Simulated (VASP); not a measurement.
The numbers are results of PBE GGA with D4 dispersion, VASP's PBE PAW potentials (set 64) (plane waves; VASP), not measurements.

VASP ran on this input.

### KPOINTS
```
Automatic mesh
0
Gamma
12 12 9
0 0 0
```

INCAR:
```
EDIFF=1E-7   ! SCF stop (eV)
IVDW=13
EDIFFG=-0.01   ! ionic stop
LASPH=T   ! aspherical one-centre terms
SIGMA=0.1   ! width (eV)
GGA=PE
LWAVE=F
IBRION=2   ! conjugate gradients
SYSTEM=AlB2
PREC=Accurate
ALGO=Normal   ! blocked Davidson
ENCUT=520   ! plane-wave cut-off (eV)
ISIF=4   ! ions and shape, fixed volume
LREAL=F   ! projection in real space or not
NELM=100
ISMEAR=1
LCHARG=F
NSW=30
```

### POSCAR
```
AlB2
1
    1.5190103201    -2.6310025915     0.0000000000
    1.5190103201     2.6310025915     0.0000000000
    0.0000000000     0.0000000000     3.3029225836
Al B
1 2
Direct
  1.0000000000   1.0000000000   0.0000000000
  0.3333330000   0.6666670000   0.5000000000
  0.6666670000   0.3333330000   0.5000000000
```

POTCAR, in this order: Al B (PBE.64 set). Program: vasp_std.

Output of the run:

File OSZICAR:
```
       N       E                     dE             d eps       ncg     rms          rms(c)
DAV:   1     0.624221591927E+01    0.62422E+01   -0.38424E+03  1592   0.865E+02
DAV:   2    -0.183993170136E+02   -0.24642E+02   -0.23542E+02  2136   0.121E+02
DAV:   3    -0.187452637634E+02   -0.34595E+00   -0.34594E+00  2032   0.175E+01
DAV:   4    -0.187460649490E+02   -0.80119E-03   -0.80120E-03  2424   0.756E-01
DAV:   5    -0.187460658810E+02   -0.93204E-06   -0.93176E-06  2064   0.154E-02    0.530E+00
DAV:   6    -0.174601226365E+02    0.12859E+01   -0.28355E+00  1744   0.978E+00    0.250E+00
DAV:   7    -0.172733338723E+02    0.18679E+00   -0.10058E+00  2072   0.581E+00    0.860E-01
DAV:   8    -0.172721659724E+02    0.11679E-02   -0.40329E-02  1712   0.169E+00    0.282E-01
DAV:   9    -0.172702492046E+02    0.19168E-02   -0.10567E-02  1768   0.601E-01    0.639E-02
DAV:  10    -0.172702557906E+02   -0.65860E-05   -0.15039E-04  2152   0.125E-01    0.375E-02
DAV:  11    -0.172702528916E+02    0.28990E-05   -0.20137E-05  1920   0.307E-02    0.264E-03
DAV:  12    -0.172702527081E+02    0.18354E-06   -0.60810E-07  2144   0.666E-03    0.927E-04
DAV:  13    -0.172702526880E+02    0.20079E-07   -0.15394E-07  1472   0.243E-03
   1 F= -.18233195E+02 E0= -.18232971E+02  d E =-.182332E+02
       N       E                     dE             d eps       ncg     rms          rms(c)
DAV:   1    -0.172754998573E+02   -0.52471E-02   -0.81120E-02  2216   0.250E+00    0.198E-01
DAV:   2    -0.172736971259E+02    0.18027E-02   -0.46143E-03  1992   0.464E-01    0.997E-02
DAV:   3    -0.172733955582E+02    0.30157E-03   -0.14561E-03  2000   0.233E-01    0.333E-02
DAV:   4    -0.172733852031E+02    0.10355E-04   -0.51352E-05  1832   0.596E-02    0.974E-03
DAV:   5    -0.172733849121E+02    0.29098E-06   -0.42952E-06  1936   0.137E-02    0.331E-03
DAV:   6    -0.172733847909E+02    0.12115E-06   -0.40212E-07  1904   0.461E-03    0.619E-04
DAV:   7    -0.172733847881E+02    0.27783E-08   -0.77786E-09  1056   0.829E-04
   2 F= -.18235911E+02 E0= -.18235667E+02  d E =-.271568E-02
```

OUTCAR:
```
------------------------ aborting loop because EDIFF is reached ----------------------------------------
  Edisp (eV):   -0.96253
  FORCE on cell =-STRESS in cart. coord.  units (eV):
  Direction    XX          YY          ZZ          XY          YZ          ZX
  --------------------------------------------------------------------------------------
  Total      -1.54200    -1.54200    -1.54358    -0.00000    -0.00000     0.00000
  in kB     -93.58044   -93.58041   -93.67618    -0.00000    -0.00000     0.00000
  external pressure =      -93.61 kB  Pullay stress =        0.00 kB
  volume of cell :       26.40
      direct lattice vectors                 reciprocal lattice vectors
     1.512822752 -2.620285440  0.000000000     0.330507985 -0.190818906  0.000000000
     1.512822752  2.620285440  0.000000000     0.330507985  0.190818906  0.000000000
    -0.000000000 -0.000000000  3.329996245    -0.000000000  0.000000000  0.300300639
 POSITION                                       TOTAL-FORCE (eV/Angst)
 -----------------------------------------------------------------------------------
      3.02565      0.00000      0.00000         0.000000      0.000000      0.000000
      1.51282      0.87343      1.66500         0.000000     -0.000000      0.000000
      1.51282     -0.87343      1.66500        -0.000000      0.000000      0.000000
 -----------------------------------------------------------------------------------
    total drift:                                0.000000      0.000000      0.000000
  FREE ENERGIE OF THE ION-ELECTRON SYSTEM (eV)
  ---------------------------------------------------
  free  energy   TOTEN  =       -18.2359107120 eV

  energy  without entropy=      -18.2351806070  energy(sigma->0) =      -18.23566734

 reached required accuracy - stopping structural energy minimisation
```
(Selected blocks of OUTCAR.)

**CONTCAR**
```
AlB2
   1.00000000000000
     1.5128227521921538   -2.6202854396248139    0.0000000000000000
     1.5128227521921538    2.6202854396248139    0.0000000000000000
    -0.0000000000000000   -0.0000000000000000    3.3299962446946001
  Al              B
     1     2
Direct
     1.0000000000000000    1.0000000000000000    0.0000000000000000
     0.3333330000000032    0.6666669999999968    0.5000000000000000
     0.6666669999999968    0.3333330000000032    0.5000000000000000
```

OUTCAR:
```
 val. band max:        9.6177560678   @ k =   0.1667   0.0833   0.0000

 cond. band min:       9.6540095378   @ k =   0.3333   0.2500   0.3333


 Fermi energy:         9.6468767631

 k-point     1 :       0.0000    0.0000    0.0000
  band No.  band energies     occupation
      1      -5.8135      2.00000
      2       4.4963      2.00000
      3       8.2009      2.00000
      4       8.2010      2.00000
      5       8.7802      2.00000
      6      13.1491      0.00000
      7      13.1492      0.00000
      8      16.5105      0.00000

 k-point     2 :       0.0833   -0.0000    0.0000
  band No.  band energies     occupation
      1      -5.6850      2.00000
      2       4.6279      2.00000
      3       7.4770      2.00000
      4       7.8246      2.00000
      5       8.8940      2.00000
      6      13.0192      0.00000
      7      13.7708      0.00000
      8      16.7299      0.00000

 k-point     3 :       0.1667   -0.0000    0.0000
  band No.  band energies     occupation
      1      -5.3005      2.00000
      2       5.0209      2.00000
      3       5.8358      2.00000
      4       7.0548      2.00000
      5       9.2416      2.00000
      6      12.6113      0.00000
      7      15.2558      0.00000
      8      16.9658      0.00000

 k-point     4 :       0.2500   -0.0000    0.0000
  band No.  band energies     occupation
      1      -4.6629      2.00000
      2       3.9281      2.00000
      3       5.6681      2.00000
      4       6.2949      2.00000
      5       9.8078     -0.04526
      6      12.1231      0.00000
      7      15.1567      0.00000
      8      16.7325      0.00000

 k-point     5 :       0.3333   -0.0000    0.0000
  band No.  band energies     occupation
      1      -3.7774      2.00000
      2       2.0394      2.00000
      3       5.7024      2.00000
      4       6.5483      2.00000
      5      10.5396     -0.00000
      6      11.7618      0.00000
      7      13.2457      0.00000
...
```

The compound is AlB2 in the AlB2 type structure. This cell is one point of a volume scan, at 1.06 of the reference volume. Symmetry was kept, so distortions that lower it aren't found. The electron count is odd and the run is not spin-polarised, which forces a metal.
